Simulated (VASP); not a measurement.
Level of theory: LDA (Ceperley-Alder, Perdew-Zunger), VASP's LDA PAW potentials (set 64) (plane waves; VASP).

Input for VASP

File KPOINTS_OPT:
```
k-points along high-symmetry lines
15
Line-mode
Reciprocal
  0.000000   0.000000   0.000000 ! GAMMA
  0.500000   0.500000   0.000000 ! S

  0.000000   0.000000   0.000000 ! GAMMA
  0.000000   0.000000   0.500000 ! Z

  0.000000   0.000000   0.000000 ! GAMMA
  0.500000   0.000000   0.000000 ! X

  0.000000   0.000000   0.000000 ! GAMMA
  0.000000   0.500000   0.000000 ! Y

  0.000000   0.000000   0.000000 ! GAMMA
  0.500000   0.000000   0.500000 ! U

  0.000000   0.000000   0.000000 ! GAMMA
  0.000000   0.500000   0.500000 ! T

  0.500000   0.500000   0.000000 ! S
  0.500000   0.500000   0.500000 ! R

  0.000000   0.000000   0.500000 ! Z
  0.500000   0.500000   0.500000 ! R
```

File KPOINTS:
```
Automatic mesh
0
Gamma
8 8 6
0 0 0
```

**INCAR**
```
! general
SYSTEM =Ge
PREC   =Accurate
ENCUT  =400
LREAL  =.FALSE.   ! projection in real space or not
LASPH  =.TRUE.   ! aspherical one-centre terms

! electronic loop
EDIFF  =1E-6   ! SCF stop (eV)
NELM   =100
ALGO   =Normal
LMAXMIX=4   ! l cut-off of mixed one-centre charges

! smearing
ISMEAR =1   ! Methfessel-Paxton
SIGMA  =0.1   ! width (eV)

! ions
ISIF   =2   ! forces and stress, cell fixed

! output
LWAVE  =.TRUE.
LCHARG =.FALSE.
LORBIT =11
```

File POSCAR:
```
Ge
1
    3.9782425319     0.0000000000     0.0000000000
    0.0000000000     3.9782425319     0.0000000000
    0.0000000000     0.0000000000     5.6178744562
Ge
4
Direct
  0.0000000000   0.0000000000   0.0000000000
  0.5000000000   0.0000000000   0.2500000000
  0.5000000000   0.5000000000   0.5000000000
  0.0000000000   0.5000000000   0.7500000000
```

POTCAR, in this order: Ge_d (LDA.64 set). Program: vasp_std.

Output of the run:

**OSZICAR**
```
       N       E                     dE             d eps       ncg     rms          rms(c)
DAV:   1     0.449543873685E+03    0.44954E+03   -0.25533E+04  4433   0.407E+03
DAV:   2     0.541271299711E+02   -0.39542E+03   -0.38965E+03  3960   0.745E+02
DAV:   3    -0.177673258937E+02   -0.71894E+02   -0.71319E+02  4514   0.201E+02
DAV:   4    -0.210720488357E+02   -0.33047E+01   -0.33011E+01  4412   0.525E+01
DAV:   5    -0.211374547336E+02   -0.65406E-01   -0.65389E-01  4624   0.802E+00    0.479E+00
DAV:   6    -0.208973243095E+02    0.24013E+00   -0.11333E-01  4496   0.227E+00    0.275E+00
DAV:   7    -0.207743176961E+02    0.12301E+00   -0.20152E-01  4228   0.247E+00    0.188E-01
DAV:   8    -0.207759156229E+02   -0.15979E-02   -0.13127E-02  4653   0.102E+00    0.838E-02
DAV:   9    -0.207760392093E+02   -0.12359E-03   -0.23392E-04  4665   0.102E-01    0.218E-02
DAV:  10    -0.207760321350E+02    0.70743E-05   -0.17276E-05  4825   0.545E-02    0.122E-02
DAV:  11    -0.207760318938E+02    0.24117E-06   -0.28447E-06  3401   0.188E-02
   1 F= -.20776032E+02 E0= -.20776027E+02  d E =-.155450E-04
       N       E                     dE             ncg
       N       E                     dE             ncg
```

File OUTCAR:
```
------------------------ aborting loop because EDIFF is reached ----------------------------------------
  FORCE on cell =-STRESS in cart. coord.  units (eV):
  Direction    XX          YY          ZZ          XY          YZ          ZX
  --------------------------------------------------------------------------------------
  Total       -0.0954666     -0.0954666     -0.1197333      0.0000000      0.0000000      0.0000000
  in kB       -1.7203124     -1.7203124     -2.1575997      0.0000000      0.0000000      0.0000000
  external PRESSURE =      -1.8660748 kB  Pullay stress =       0.0000000 kB
  volume of cell :       88.91
      direct lattice vectors                 reciprocal lattice vectors
     3.978242532  0.000000000  0.000000000     0.251367279  0.000000000  0.000000000
     0.000000000  3.978242532  0.000000000     0.000000000  0.251367279  0.000000000
     0.000000000  0.000000000  5.617874456     0.000000000  0.000000000  0.178003266
 POSITION                                       TOTAL-FORCE (eV/Angst)
 -----------------------------------------------------------------------------------
      0.00000      0.00000      0.00000         0.000000      0.000000     -0.000000
      1.98912      0.00000      1.40447         0.000000     -0.000000      0.000000
      1.98912      1.98912      2.80894        -0.000000      0.000000      0.000000
      0.00000      1.98912      4.21341        -0.000000     -0.000000      0.000000
 -----------------------------------------------------------------------------------
    total drift:                                0.000000      0.000000      0.000000
  FREE ENERGIE OF THE ION-ELECTRON SYSTEM (eV)
  ---------------------------------------------------
  free  energy   TOTEN  =       -20.7760318938 eV

  energy  without entropy=      -20.7760163488  energy(sigma->0) =      -20.77602671

 total charge

# of ion       s       p       d       tot
------------------------------------------
    1        1.139   1.284  10.025  12.448
    2        1.139   1.284  10.025  12.448
    3        1.139   1.284  10.025  12.448
    4        1.139   1.284  10.025  12.448
--------------------------------------------------
tot          4.556   5.134  40.101  49.791
```
(Selected blocks of OUTCAR.)

File OUTCAR:
```
 val. band max:        4.9270476685   @ k =   0.0000   0.0000   0.0000

 cond. band min:       5.0256489132   @ k =   0.5000   0.0000   0.5000


 Fermi energy:         4.9372150372

 k-point     1 :       0.0000    0.0000    0.0000
  band No.  band energies     occupation
      1     -20.0921      2.00000
      2     -20.0921      2.00000
      3     -20.0575      2.00000
      4     -20.0575      2.00000
      5     -20.0570      2.00000
      6     -20.0197      2.00000
      7     -20.0190      2.00000
      8     -20.0030      2.00000
      9     -20.0030      2.00000
     10     -19.8975      2.00000
     11     -19.8975      2.00000
     12     -19.8389      2.00000
     13     -19.8389      2.00000
     14     -19.7993      2.00000
     15     -19.7993      2.00000
     16     -19.7981      2.00000
     17     -19.7846      2.00000
     18     -19.7830      2.00000
     19     -19.7415      2.00000
     20     -19.7415      2.00000
     21      -8.0409      2.00000
     22      -4.0859      2.00000
     23      -4.0859      2.00000
     24       1.7570      2.00000
     25       1.7570      2.00000
     26       4.8995      1.59089
     27       4.8995      1.59089
     28       4.9102      1.43922
     29       4.9270      1.17111
     30       5.5384     -0.00000
     31       5.5384     -0.00000
     32       7.4337      0.00000
     33       7.4409      0.00000

 k-point     2 :       0.1250    0.0000    0.0000
  band No.  band energies     occupation
      1     -20.1006      2.00000
      2     -20.0926      2.00000
      3     -20.0653      2.00000
      4     -20.0601      2.00000
      5     -20.0570      2.00000
      6     -20.0130      2.00000
      7     -20.0077      2.00000
      8     -20.0022      2.00000
      9     -19.9824      2.00000
     10     -19.9009      2.00000
     11     -19.8958      2.00000
     12     -19.8575      2.00000
     13     -19.8393      2.00000
     14     -19.8124      2.00000
     15     -19.8081      2.00000
...
```

The compound is Ge in the diamond structure. This cell is a bulk cell without vacuum that stands for an unstrained film (in-plane strain 0 %); its c/a is slightly below the cubic value, which slightly splits levels that are degenerate in cubic Ge. It holds four atoms, twice the primitive cell, so its bands are folded and k-points don't carry their usual diamond labels. LDA all but closes the gap here, though real Ge is clearly a semiconductor: 56 electrons would fill 28 bands, and at Γ band 29 (4.9270 eV) lies barely above band 28 (4.9102 eV). The smearing width of 0.1 eV is far larger than this spacing, so band 29 is partly filled there, which by itself doesn't show a metal. The printed "val. band max" and "cond. band min" therefore don't bound a gap.
